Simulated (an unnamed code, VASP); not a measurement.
# HCl in two plane-wave programs

Aim: how closely do two programs agree when they are given the same cell, functional and k mesh? The structure shown is the end of the VASP relaxation below.

Calculated with the unnamed code; plane waves, with VASP 6.6.1 beside it; single point at PBE with D3(BJ) and single point at r2SCAN with rVV10.

## (1) The starting structure

The cell holds 2 atoms: 1 Cl and 1 H. Its edges and angles: a = 10.000 Å, b = 10.500 Å, c = 13.000 Å, α = 90.0°, β = 90.0°, γ = 90.0°. Vacuum lies along a, b and c.

As a file:

```
Cl H
1.0
    10.00000    0.00000    0.00000
     0.00000   10.50000    0.00000
     0.00000    0.00000   13.00000
Cl H
1 1
Direct
  0.50000 0.50000 0.54941
  0.50000 0.50000 0.45059
```

## (2) VASP: relaxation, PBE with D3(BJ)

This run makes the geometry at which the two programs are then compared.

Lines of VASP's logs that name or quote its potential files are left out.

INCAR

```
SYSTEM = HCl
PREC = Normal
ENCUT = 500
EDIFF = 1E-05
NELM = 120
ISMEAR = 0
SIGMA = 0.01
LREAL = Auto
ALGO = Normal
GGA = PE
IVDW = 12
NBANDS = 10
LASPH = .TRUE.
LORBIT = 11
LWAVE = .FALSE.
LCHARG = .FALSE.
NCORE = 5
IBRION = 2
NSW = 60
ISIF = 2
EDIFFG = -0.03
POTIM = 0.4
MAXMIX = 40
ISYM = 0
```

POSCAR

```
HCl
1.0
   10.0000000000      0.0000000000      0.0000000000
    0.0000000000     10.5000000000      0.0000000000
    0.0000000000      0.0000000000     13.0000000000
Cl H
1 1
Direct
    0.5000000000      0.5000000000      0.5492307700
    0.5000000000      0.5000000000      0.4507692300
```

KPOINTS

```
Automatic mesh
0
Gamma
1 1 1
0 0 0
```

The projector-augmented-wave data sets are Cl and H (PBE family, release 64).

Started as:

```
$ mpirun -np 5 vasp_gam
```

Numbers of over 12 decimals in the logs are rounded to 6 here.

Output:

```text
[banner, memory and clock lines left out]
running    5 mpi-ranks, on    1 nodes
 distrk:  each k-point on    5 cores,    1 groups
 distr:  one band on    5 cores,    1 groups

 POSCAR found type information on POSCAR ClH
 POSCAR found :  2 types and       2 ions
|                                                                             |
|           W    W    AA    RRRRR   N    N  II  N    N   GGGG   !!!           |
|           W    W   A  A   R    R  NN   N  II  NN   N  G    G  !!!           |
|           W    W  A    A  R    R  N N  N  II  N N  N  G       !!!           |
|           W WW W  AAAAAA  RRRRR   N  N N  II  N  N N  G  GGG   !            |
|           WW  WW  A    A  R   R   N   NN  II  N   NN  G    G                |
|           W    W  A    A  R    R  N    N  II  N    N   GGGG   !!!           |
|                                                                             |
|     For optimal performance we recommend to set                             |
|       NCORE = 2 up to number-of-cores-per-socket                            |
|     NCORE specifies how many cores store one orbital (NPAR=cpu/NCORE).      |
|     This setting can greatly improve the performance of VASP for DFT.       |
|     The default, NCORE=1 might be grossly inefficient on modern             |
|     multi-core architectures or massively parallel machines. Do your        |
|     Unfortunately you need to use the default for GW and RPA                |
|     calculations (for HF NCORE is supported but not extensively tested      |
|     yet).                                                                   |
|                                                                             |

|                                                                             |
|               ----> ADVICE to this user running VASP <----                  |
|                                                                             |
|     You have a (more or less) 'small supercell' and for smaller cells       |
|     it is recommended to use the reciprocal-space projection scheme!        |
|     The real-space optimization is not efficient for small cells and it     |
|     is also less accurate ...                                               |
|     Therefore, set LREAL=.FALSE. in the INCAR file.                         |
|                                                                             |

 LDA part: xc-table for (Slater+PW92), standard interpolation
 POSCAR, INCAR and KPOINTS ok, starting setup
 FFT: planning ... GRIDC
 FFT: planning ... GRID_SOFT
 FFT: planning ... GRID
 WAVECAR not read
 entering main loop
       N       E                     dE             d eps       ncg     rms          rms(c)
DAV:   1     0.738408030365E+02    0.73841E+02   -0.14397E+03    20   0.391E+02
DAV:   2     0.183093500774E+02   -0.55531E+02   -0.53932E+02    38   0.514E+01
DAV:   3    -0.513546953564E+01   -0.23445E+02   -0.23433E+02    30   0.595E+01
DAV:   4    -0.630500052763E+01   -0.11695E+01   -0.11694E+01    24   0.146E+01
DAV:   5    -0.631373718317E+01   -0.87367E-02   -0.87362E-02    22   0.162E+00    0.774E+00
DAV:   6    -0.615577727135E+01    0.15796E+00   -0.23416E-01    30   0.230E+00    0.471E+00
DAV:   7    -0.610097343477E+01    0.54804E-01   -0.21130E-01    28   0.215E+00    0.777E-01
DAV:   8    -0.609545073667E+01    0.55227E-02   -0.21367E-02    20   0.826E-01    0.272E-01
DAV:   9    -0.609674244895E+01   -0.12917E-02   -0.92672E-04    24   0.196E-01    0.135E-01
DAV:  10    -0.609875627877E+01   -0.20138E-02   -0.50471E-04    20   0.119E-01    0.595E-02
DAV:  11    -0.610057552542E+01   -0.18192E-02   -0.42896E-04    20   0.109E-01    0.686E-02
DAV:  12    -0.610299095672E+01   -0.24154E-02   -0.50455E-04    20   0.938E-02    0.385E-02
DAV:  13    -0.610337183718E+01   -0.38088E-03   -0.43797E-05    30   0.331E-02    0.158E-02
DAV:  14    -0.610440096782E+01   -0.10291E-02   -0.12471E-04    20   0.452E-02    0.620E-03
DAV:  15    -0.610459953333E+01   -0.19857E-03   -0.11484E-05    30   0.161E-02    0.472E-03
DAV:  16    -0.610481550870E+01   -0.21598E-03   -0.16991E-05    20   0.168E-02    0.170E-03
DAV:  17    -0.610484136730E+01   -0.25859E-04   -0.10224E-06    20   0.486E-03    0.284E-03
DAV:  18    -0.610485973958E+01   -0.18372E-04   -0.47647E-07    20   0.339E-03    0.128E-03
DAV:  19    -0.610486898537E+01   -0.92458E-05   -0.28899E-07    20   0.219E-03
   1 F= -.61138454E+01 E0= -.61138454E+01  d E =-.611385E+01
 curvature:   0.00 expect dE= 0.000E+00 dE for cont linesearch  0.000E+00
 trial: gam= 0.00000 g(F)=  0.146E-02 g(S)=  0.000E+00 ort = 0.000E+00 (trialstep = 0.100E+01)
 search vector abs. value=  0.146E-02
 bond charge predicted
       N       E                     dE             d eps       ncg     rms          rms(c)
DAV:   1    -0.610450982805E+01    0.34991E-03   -0.85125E-02    22   0.164E+00    0.306E-01
DAV:   2    -0.610419392731E+01    0.31590E-03   -0.24450E-03    20   0.380E-01    0.969E-02
DAV:   3    -0.610405481834E+01    0.13911E-03   -0.77954E-05    22   0.602E-02    0.302E-02
DAV:   4    -0.610438422186E+01   -0.32940E-03   -0.62498E-05    20   0.437E-02    0.126E-02
DAV:   5    -0.610456806222E+01   -0.18384E-03   -0.22571E-05    20   0.258E-02    0.141E-02
DAV:   6    -0.610459336752E+01   -0.25305E-04   -0.20877E-06    20   0.783E-03    0.747E-03
DAV:   7    -0.610460690571E+01   -0.13538E-04   -0.78347E-07    20   0.476E-03    0.445E-03
DAV:   8    -0.610460806819E+01   -0.11625E-05   -0.38160E-08    20   0.125E-03
   2 F= -.61135840E+01 E0= -.61135840E+01  d E =0.261455E-03
 trial-energy change:    0.000261  1 .order    0.000227   -0.001462    0.001917
 step:   0.4328(harm=  0.4328)  dis= 0.00230  next Energy=    -6.114162 (dE=-0.316E-03)
 bond charge predicted
       N       E                     dE             d eps       ncg     rms          rms(c)
DAV:   1    -0.610512375960E+01   -0.51685E-03   -0.27230E-02    22   0.925E-01    0.206E-01
DAV:   2    -0.610515394977E+01   -0.30190E-04   -0.88673E-04    20   0.228E-01    0.421E-02
DAV:   3    -0.610516670513E+01   -0.12755E-04   -0.22483E-05    20   0.341E-02    0.263E-03
DAV:   4    -0.610517474733E+01   -0.80422E-05   -0.64930E-07    20   0.494E-03
   3 F= -.61141510E+01 E0= -.61141510E+01  d E =-.305526E-03
 curvature:  -0.22 expect dE=-0.427E-06 dE for cont linesearch -0.427E-06
 trial: gam= 0.00000 g(F)=  0.197E-05 g(S)=  0.000E+00 ort =-0.537E-04 (trialstep = 0.887E+00)
 search vector abs. value=  0.197E-05
 reached required accuracy - stopping structural energy minimisation
```

From OUTCAR (step 2):

```text
ion  position               nearest neighbor table
   1  0.500  0.500  0.549-   2 1.28
   2  0.500  0.500  0.451-   1 1.28

 Found      1 irreducible k-points:

   k-points           NKPTS =      1   k-points in BZ     NKDIM =      1   number of bands    NBANDS=     10

   dimension x,y,z NGX =    56 NGY =   60 NGZ =   72
   dimension x,y,z NGXF=   112 NGYF=  120 NGZF=  144

   ENCUT  =  500.0 eV  36.75 Ry    6.06 a.u.  18.23 19.14 23.70*2*pi/ulx,y,z

   NELECT =       8.0000    total number of electrons

 k-points in reciprocal lattice and weights: Automatic mesh
   0.00000000  0.00000000  0.00000000       1.000

 Edisp (eV)   -0.00898

 average (electrostatic) potential at core
       1-100.9732       2 -44.5742

 E-fermi :  -7.7833

 k-point     1 :       0.0000    0.0000    0.0000
  band No.  band energies     occupation
      1     -21.0410      2.00000
      2     -11.5944      2.00000
      3      -7.8739      2.00000
      4      -7.8737      2.00000
      5      -1.0307      0.00000
      6       0.1269      0.00000
      7       0.6665      0.00000
      8       0.7094      0.00000
      9       1.0754      0.00000
    ...

 Edisp (eV)   -0.00898

  Total      -0.03268    -0.03868    -0.04595    -0.00000    -0.00000     0.00000
  in kB      -0.03836    -0.04540    -0.05393    -0.00000    -0.00000     0.00000
  external pressure =       -0.05 kB  Pullay stress =        0.00 kB

  energy-cutoff  :      500.00
  volume of cell :     1365.00
      direct lattice vectors                 reciprocal lattice vectors
    10.000000000  0.000000000  0.000000000     0.100000000  0.000000000  0.000000000
     0.000000000 10.500000000  0.000000000     0.000000000  0.095238095  0.000000000
     0.000000000  0.000000000 13.000000000     0.000000000  0.000000000  0.076923077

 POSITION                                       TOTAL-FORCE (eV/Angst)
 -----------------------------------------------------------------------------------
      5.00000      5.25000      7.14230        -0.000000     -0.000000     -0.005057
      5.00000      5.25000      5.85770         0.000000      0.000000      0.005057
 -----------------------------------------------------------------------------------
    total drift:                               -0.000000      0.000000     -0.014496

  FREE ENERGIE OF THE ION-ELECTRON SYSTEM (eV)
  ---------------------------------------------------
  free  energy   TOTEN  =        -6.1141509743 eV

  energy  without entropy=       -6.1141509743  energy(sigma->0) =       -6.11415097

 reached required accuracy - stopping structural energy minimisation

 total charge
# of ion       s       p       d       tot
------------------------------------------
    1        1.598   3.554   0.000   5.152
    2        0.546   0.053   0.000   0.599
--------------------------------------------------
tot          2.144   3.607   0.000   5.751
```

## (3) the unnamed code: single point, PBE with D3(BJ)

The unnamed code runs on its default PAW (the set named soft_2) files.

The same cell, functional, mesh and smearing now go to the unnamed code, which takes its cutoff from its data sets.

input.yaml

```yaml
crystal:
  lattice:
    - [10.0, 0.0, 0.0]
    - [0.0, 10.5, 0.0]
    - [0.0, 0.0, 13.0]
  atoms:
    - { symbol: Cl, position: [0.5, 0.5, 0.54940763] }
    - { symbol: H, position: [0.5, 0.5, 0.45059237] }
hamiltonian:
  xc: pbe
  pseudopotentials: { kind: paw }
  dispersion: d3bj
kpoints:
  mp_grid: { grid: [1, 1, 1] }
scf:
  occupations: { method: gaussian, width: 0.01 }
  n_extra_bands: 4
output:
  forces: true
  eigenvalues: true
```

Started as:

```
$ dft run input.yaml --threads 2 --pin off --max-ram 4608MiB --backend cpu --events-out ev --progress --plain --runs-dir out
```

Output:

```text
scf.n_extra_bands = 4 over 4 filled bands (N_el = 8.0): the run solves 8 bands
Engine: dft, aarch64-unknown-linux-gnu
Pseudopotentials: kind: paw
Pseudopotential: Cl, paw, valence charge 7, recommended cutoff 420 eV (normal), Cl.paw
Pseudopotential: H, paw, valence charge 1, recommended cutoff 420 eV (normal), H.paw
Functional definition: PBE
  parameter kappa = 0.804
  parameter beta = 0.066725
  exchange = pbe_x(kappa = kappa, mu = beta*pi^2/3)
  correlation = pbe_c(beta = beta)
Crystal: 2 atoms, lattice volume = 1365.000 Å³
Basis set: ecut = 420 eV, 26737 PW (Γ), exchange–correlation on 144×144×180 points (8 copies of the dense FFT grid, shifted against one another)
Bands: 8, of which v1, the nominal top of the filled ones, is band 4 counted from 1 (3 counted from 0)
Symmetry: 4 space group operations
Space group: Pmm2 (ITA 25), of the structure as read, at distance tolerance 1.1e-4 Å
k-points: 1
Non-local potential: Cl, projectors of the file, l = 0: 2, l = 1: 2, l = 2: 2
Non-local potential: H, projectors of the file, l = 0: 2, l = 1: 1
PAW form: soft (Blöchl's): semilocal exchange-correlation on the pseudo side does not see the compensation charge
PAW one-centre angular grid: Cl, 110 points (default); XC on 64 Gauss nodes
PAW one-centre angular grid: H, 110 points (default); XC on 64 Gauss nodes
Initial density: superposition of atomic densities (neutral atoms: chi_scale 0, normalization atom), corrected by the library's trained network
Initial wavefunctions: pseudopotential atomic-orbital guess
Functional: x = pbe(κ = 0.804, μ = 0.219515), c = pbe(β = 0.066725)
SCF iter   1: F=—  HF=-1096.235523 eV  |F-HF|=—  |Δ(HF+E_count)|=         —  Δρ=3.14e-4  dr2=2.17e-3  ethr=1.77e-3  ⟨swp⟩=11.0  Hψ=88  notcnv=0
preconditioner: auto → Resta (q_TF=auto, 1.158 Å⁻¹)  ε∞=1.1  [insulator: Δε(μ)=6.737 eV  Ē_g=9.060 eV  σ=0.010 eV  W_gap=1.00  n_scr=36 (ndim 8)  ℏωp=2.5 eV  f_vac=0.919  D(μ)=0.00/eV (n_scr^D=0)  ε∞_Penn≈1.1  vacuum switching on, ρ_ref=6.0e-3 e/Å³]
SCF iter   2: F=—  HF=-1096.236972 eV  |F-HF|=—  |Δ(HF+E_count)|=   1.45e-3  Δρ=1.93e-4  dr2=4.82e-4  ethr=2.71e-5  ⟨swp⟩=3.0  Hψ=27  notcnv=0
SCF iter   3: F=—  HF=-1096.237339 eV  |F-HF|=—  |Δ(HF+E_count)|=   3.67e-4  Δρ=9.00e-5  dr2=6.87e-5  ethr=6.02e-6  ⟨swp⟩=3.0  Hψ=17  notcnv=0
SCF iter   4: F=—  HF=-1096.238050 eV  |F-HF|=—  |Δ(HF+E_count)|=   7.11e-4  Δρ=2.60e-5  dr2=7.88e-6  ethr=8.59e-7  ⟨swp⟩=6.0  Hψ=26  notcnv=0
SCF iter   5: F=—  HF=-1096.238050 eV  |F-HF|=—  |Δ(HF+E_count)|=   9.30e-7  Δρ=1.09e-5  dr2=1.52e-6  ethr=9.85e-8  ⟨swp⟩=4.0  Hψ=16  notcnv=0
SCF iter   6: F=-1096.238050 eV  HF=-1096.238050 eV  |F-HF|=4.14e-9  |Δ(HF+E_count)|=   2.22e-7  Δρ=1.43e-6  dr2=1.73e-8  ethr=1.25e-9  ⟨swp⟩=10.0  Hψ=61  notcnv=0
SCF 1 converged in 6 iterations: F = -1096.238050 eV  dr2 = 1.73e-8
  greatest PAW one-centre occupation: 0.908 electrons in one spin orbital (limit 2), on the Cl atom at site 0 (counted from 0), in its partial waves of l = 0
SCF converged after 6 iterations
Free energy (F): -1096.238050 eV
Harris-Foulkes:  -1096.238050 eV  (|F-HF|=4.14e-9)
Internal energy: -1096.238050 eV  (E = F + TS)
E sigma→0 (E₀):  -1096.238050 eV
Fermi energy:    -4.438786 eV
--- Per-component energies (eV) ---
  E_band       = -96.582722
  E_kinetic    = 172.903146
  E_local      = -805.267096  (includes V_loc(G=0)·N_el)
  E_nonlocal   = 30.239535
  E_hartree    = 317.472085
  E_xc         = -114.841462
  E_vxc        = -131.870074  (∫ρ·V_xc dr)
  E_paw        = -659.833184  (= ΣΔE_a)
  E_vpaw       = 2.468125  (= ΣTr[D̂ρ^β])
  E_aug_tail   = -0.001065  (compensation charges beyond the density's cutoff)
  E_ewald      = -36.901032
  E_disp       = -0.008977  (pairwise vdW)
  E_smearing   = -0.000000  (= −TS)
  E_closure    = -0.000000  (closes the sum)
  Σ components = -1096.238050   (vs F -1096.238050, Δ=0.00e0)
--- Forces (eV/Å), atoms counted from 1 ---
  atom   1  Cl     0.00000000     0.00000000     0.12544118
  atom   2  H      0.00000000     0.00000000    -0.12549863
  max |Σ_I F_I| component: 5.74e-5 eV/Å
--- Band table (eV) ---
  k-point 0: bands = ["-21.0321", "-11.5735", "-7.8429", "-7.8428", "-1.0347", "0.1306", "0.6803", "0.7400"]
```

The job ended after 3.6 s (2 threads of Arm Neoverse N1, shared host; peak memory 0.67 GiB; 6.6 s of CPU time).

Reading the cycles: dr2 is the Hartree energy of the density residual (eV), the measure of convergence; HF is the Harris–Foulkes estimate of the energy, which meets the free energy F at convergence.

## (4) Comparison

Known differences besides the PAW data sets themselves: the cutoff is 420 eV in the unnamed code and 500 eV in VASP (PREC = Normal, projectors in real space). Total energies have different zeros and are not compared.

Both answers:

| quantity | unnamed code | VASP | difference |
| --- | --- | --- | --- |
| gap on the k mesh (eV) | 6.808 | 6.843 | -0.035 |

At this near-relaxed geometry the largest component of a force difference is 131 meV/Å.

## (5) What moves the difference

The difference is large enough to ask for its cause, so further runs change the set-up of one program at a time, as the table lists.

| run | r.m.s. force difference (meV/Å) |
| --- | --- |
| as above | 75 |
| unnamed code's larger PAW set (cutoff 1000 eV) | 66 |
| norm-conserving potentials (cutoff 980 eV) | 48 |

Wall times of the further runs, in the table's order: the unnamed code 14 s and the unnamed code 11 s, on 2 threads of Arm Neoverse N1, shared host.

[end of part 1 of 2]

[Lines on the potential files, build, host, timing and source positions are cut from VASP's logs without a mark.]

[Logs are printed without paths, hosts, clocks, repeated set-up lines and the standing remarks that a program may print on its own settings, such as how far it seeks lower states.]

[Hosts, paths, dates, database ids (printed as entryN), source tags and the programs' standing remarks are cut or masked in the printed files.]
